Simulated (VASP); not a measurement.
OSZICAR of a VASP run on InAs (zinc blende):

### OSZICAR
```
       N       E                     dE             d eps       ncg     rms          rms(c)
DAV:   1     0.111628023917E+03    0.11163E+03   -0.84169E+03   754   0.153E+03
DAV:   2    -0.984069185086E+00   -0.11261E+03   -0.10958E+03   769   0.325E+02
DAV:   3    -0.874694892814E+01   -0.77629E+01   -0.76204E+01   989   0.909E+01
DAV:   4    -0.892720273492E+01   -0.18025E+00   -0.18015E+00   861   0.153E+01
DAV:   5    -0.893531023250E+01   -0.81075E-02   -0.81072E-02  1112   0.289E+00    0.680E+00
DAV:   6    -0.857516488811E+01    0.36015E+00   -0.48856E-01  1101   0.162E+01    0.370E+00
DAV:   7    -0.850789043889E+01    0.67274E-01   -0.22692E-01  1017   0.570E+00    0.695E-01
DAV:   8    -0.850436293032E+01    0.35275E-02   -0.22849E-02   946   0.231E+00    0.478E-01
DAV:   9    -0.850405837653E+01    0.30455E-03   -0.13385E-03   855   0.345E-01    0.288E-01
DAV:  10    -0.850402555312E+01    0.32823E-04   -0.29907E-04  1097   0.433E-01    0.112E-01
DAV:  11    -0.850401889540E+01    0.66577E-05   -0.13592E-04  1146   0.277E-01    0.669E-02
DAV:  12    -0.850401241346E+01    0.64819E-05   -0.20304E-05   975   0.750E-02    0.132E-02
DAV:  13    -0.850401260245E+01   -0.18899E-06   -0.23192E-06   760   0.116E-02
   1 F= -.29238545E+01 E0= -.29238545E+01  d E =-.292385E+01
```

Problem. Which electronic solver shows in the log?

Solution. It is blocked Davidson (ALGO = Normal, or the opening steps of other solvers). The INCAR had ALGO = Normal.

Problem. Can the final energy be trusted as converged?

Solution. Self-consistency was reached. It stopped with EDIFF = 1E-6, NELM = 100, NSW = 40 and EDIFFG = -0.02 after 1 ionic step (LDA (Ceperley-Alder, Perdew-Zunger), plane waves, VASP's LDA PAW potentials (set 64)).

The compound is InAs in the zinc blende structure. This run is itself a relaxation under an external pressure of 20 GPa (PSTRESS = 200), so F and E0 in the last line are enthalpies, with the PV term included. The energy without it is that of the last electronic step, -8.504 eV.
